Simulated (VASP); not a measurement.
Here is the system:

```
CELL_PARAMETERS angstrom
      1.85056    -3.20526     0.00000
      1.85056     3.20526     0.00000
      0.00000     0.00000     5.96279
ATOMIC_POSITIONS crystal
  Sn 0.00000 0.00000 0.00000
  S  0.33333 0.66667 0.24782
  S  0.66667 0.33333 0.75218
```

Level of theory: r2SCAN+rVV10, VASP's PBE PAW potentials (set 64) (plane waves; VASP). Run with 520 eV cut-off, 7×7×4 Γ-centred mesh, Gaussian smearing of 0.050 eV, potentials Sn_d S.

Problem. The ions and cell shape at fixed volume are relaxed. What does this cell relax into?

Solution. 
```
CELL_PARAMETERS angstrom
      1.83453    -3.17750     0.00000
      1.83453     3.17750     0.00000
      0.00000     0.00000     6.06741
ATOMIC_POSITIONS crystal
  Sn 0.00000 0.00000 0.00000
  S  0.33333 0.66667 0.24146
  S  0.66667 0.33333 0.75854
```
Space group P-3m1 (164), at a tolerance of 0.03 Å.

Problem. How much energy does the relaxation gain?

Solution. The energy (σ→0) changes by -4.4 meV/atom, in 5 ionic steps.

The compound is SnS2 in the 1T layered structure. This cell is one point of a volume scan, at 1.03 of the reference volume. Symmetry was kept, so distortions that lower it aren't found.
